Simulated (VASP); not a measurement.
VASP runs on PtSe$_{2}$ (atoms displaced from the space group 164 structure) share one base input (PBE GGA, plane waves, VASP's PBE PAW potentials (set 64)) and change the settings named in each case.

File POSCAR:
```
PtSe2
1
    1.8151870000    -3.2568990000     0.0000000000
    1.8151870000     3.2568990000     0.0000000000
    0.0000000000     0.0000000000     5.1615400000
Pt Se
1 2
Direct
  0.0000000000   0.0000000000   0.0000000000
  0.3333330000   0.6666670000   0.2550000000
  0.6865150000   0.3531810000   0.7450000000
```

### INCAR
```
SYSTEM = PtSe2
PREC = Accurate
ENCUT = 400
EDIFF = 1E-6
NELM = 100
ALGO = Normal
LREAL = .FALSE.
LASPH = .TRUE.
ISMEAR = 0
SIGMA = 0.05
GGA = PE
LMAXMIX = 6
LWAVE = .FALSE.
LCHARG = .FALSE.
ISIF = 2
```

**KPOINTS**
```
Automatic mesh
0
Gamma
6 6 4
0 0 0
```

POTCAR, in this order: Pt Se (PBE.64 set). Program: vasp_std.

```tsv
change	E(σ→0) (eV/atom)
base run	-4.7187
ENCUT = 520, POTCAR Pt Se_GW (PBE.64 set)	-4.7215
ENCUT = 520, POTCAR Pt_pv Se (PBE.64 set)	-4.7137
ENCUT = 520	-4.7188
ENCUT = 800	-4.7189
```
 Energies of different potentials or functionals have different zeros. Unless said otherwise, spin-orbit coupling is left out, though it shifts the bands of the heavy elements here.

Left out are runs that ran out of time, are held back, or changed the cell or the kind of run, fixed moments of cells without a moment, rows past the twelfth, gaps on odd meshes, pressures of charged cells and columns that move by less than the noise.

The compound is PtSe2 in the 1T layered structure. The cell was not relaxed at this level, it is distorted from the ideal structure.
